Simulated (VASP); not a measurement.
The input files of a VASP run:

### INCAR
```
SYSTEM = Cr
PREC = Accurate
ENCUT = 400
EDIFF = 1E-6
NELM = 100
ALGO = Normal
LREAL = .FALSE.
LASPH = .TRUE.
ISMEAR = 0
SIGMA = 0.001
GGA = PE
LMAXMIX = 4
ISPIN = 2
MAGMOM = 1.5 -1.5
LORBIT = 10
LWAVE = .FALSE.
LCHARG = .FALSE.
ISIF = 2
```

File POSCAR:
```
Cr
1
    2.9376000000     0.0000000000     0.0000000000
    0.0000000000     2.9376000000     0.0000000000
    0.0000000000     0.0000000000     2.9376000000
Cr
2
Direct
  0.0000000000   0.0000000000   0.0000000000
  0.5000000000   0.5000000000   0.5000000000
```

File KPOINTS:
```
Automatic mesh
0
Gamma
3 3 3
0 0 0
```

POTCAR, in this order: Cr_pv (PBE.64 set). Program: vasp_std.

The resulting files:

standard output:
```
 POSCAR found type information on POSCAR Cr
 POSCAR found :  1 types and       2 ions
 Reading from existing POTCAR
 Reading from existing POTCAR
 LDA part: xc-table for (Slater+PW92), standard interpolation
 POSCAR, INCAR and KPOINTS ok, starting setup
 WAVECAR not read
 entering main loop
       N       E                     dE             d eps       ncg     rms          rms(c)
DAV:   1     0.205024418628E+03    0.20502E+03   -0.12517E+04   256   0.150E+03
DAV:   2    -0.151687193161E+02   -0.22019E+03   -0.21927E+03   264   0.457E+02
DAV:   3    -0.220593600547E+02   -0.68906E+01   -0.68849E+01   344   0.931E+01
DAV:   4    -0.221432557398E+02   -0.83896E-01   -0.83894E-01   288   0.106E+01
DAV:   5    -0.221453911225E+02   -0.21354E-02   -0.21354E-02   360   0.123E+00    0.170E+01
DAV:   6    -0.188573290111E+02    0.32881E+01   -0.21246E+01   288   0.534E+01    0.491E+00
DAV:   7    -0.188830849337E+02   -0.25756E-01   -0.33776E-01   288   0.777E+00    0.274E+00
DAV:   8    -0.188902476234E+02   -0.71627E-02   -0.93219E-02   336   0.171E+00    0.277E+00
DAV:   9    -0.189152034636E+02   -0.24956E-01   -0.97981E-02   320   0.176E+00    0.249E+00
DAV:  10    -0.190218169339E+02   -0.10661E+00   -0.10670E+00   320   0.576E+00    0.164E+00
DAV:  11    -0.190577937654E+02   -0.35977E-01   -0.31786E-01   320   0.326E+00    0.795E-01
DAV:  12    -0.190667214923E+02   -0.89277E-02   -0.15024E-01   320   0.223E+00    0.261E-01
DAV:  13    -0.190672500132E+02   -0.52852E-03   -0.20665E-03   256   0.547E-01    0.154E-01
DAV:  14    -0.190672952545E+02   -0.45241E-04   -0.83956E-03   304   0.559E-01    0.120E-01
DAV:  15    -0.190674752824E+02   -0.18003E-03   -0.16797E-03   304   0.264E-01    0.289E-02
DAV:  16    -0.190674813875E+02   -0.61050E-05   -0.40068E-05   376   0.555E-02    0.112E-02
DAV:  17    -0.190674823803E+02   -0.99285E-06   -0.92863E-06   304   0.160E-02
   1 F= -.19067482E+02 E0= -.19067482E+02  d E =0.000000E+00  mag=     0.0000
```

File OUTCAR:
```
------------------------ aborting loop because EDIFF is reached ----------------------------------------
  FORCE on cell =-STRESS in cart. coord.  units (eV):
  Direction    XX          YY          ZZ          XY          YZ          ZX
  --------------------------------------------------------------------------------------
  Total       -0.3753515     -0.3753515     -0.3753515     -0.0000000      0.0000000     -0.0000000
  in kB      -23.7230628    -23.7230628    -23.7230628     -0.0000000      0.0000000     -0.0000000
  external PRESSURE =     -23.7230628 kB  Pullay stress =       0.0000000 kB
  volume of cell :       25.35
      direct lattice vectors                 reciprocal lattice vectors
     2.937600000  0.000000000  0.000000000     0.340413943  0.000000000  0.000000000
     0.000000000  2.937600000  0.000000000     0.000000000  0.340413943  0.000000000
     0.000000000  0.000000000  2.937600000     0.000000000  0.000000000  0.340413943
 POSITION                                       TOTAL-FORCE (eV/Angst)
 -----------------------------------------------------------------------------------
      0.00000      0.00000      0.00000         0.000000      0.000000      0.000000
      1.46880      1.46880      1.46880        -0.000000     -0.000000     -0.000000
 -----------------------------------------------------------------------------------
    total drift:                               -0.000000      0.000000      0.000000
  FREE ENERGIE OF THE ION-ELECTRON SYSTEM (eV)
  ---------------------------------------------------
  free  energy   TOTEN  =       -19.0674823803 eV

  energy  without entropy=      -19.0674823803  energy(sigma->0) =      -19.06748238

 total charge

# of ion       s       p       d       tot
------------------------------------------
    1        0.415   6.345   4.126  10.887
    2        0.415   6.345   4.126  10.887
--------------------------------------------------
tot          0.830  12.691   8.253  21.773

 magnetization (x)

# of ion       s       p       d       tot
------------------------------------------
    1        0.039   0.014   2.140   2.194
    2       -0.039  -0.014  -2.140  -2.194
--------------------------------------------------
tot          0.000   0.000   0.000   0.000
```
(Selected blocks of OUTCAR.)

Task: The run ends quietly. Is anything wrong with it?

Result: The cause: a metal was run with a tiny SIGMA on a coarse mesh. The run ends without an error. Against the sound run, the energy per atom (σ→0) falls by 0.040 eV/atom; the pressure rises by 9.41 GPa. To mend it, set ISMEAR = 1, set SIGMA = 0.1, correct KPOINTS.
File KPOINTS:
```
Automatic mesh
0
Gamma
9 9 9
0 0 0
```
The mended run (PBE GGA, plane waves, VASP's PBE PAW potentials (set 64)) converges, and its OSZICAR ends with
```
   1 F= -.18988060E+02 E0= -.18987940E+02  d E =-.359033E-03  mag=     0.0000
```

The compound is Cr in the bcc, AFM order structure. The cell was not relaxed at this level.
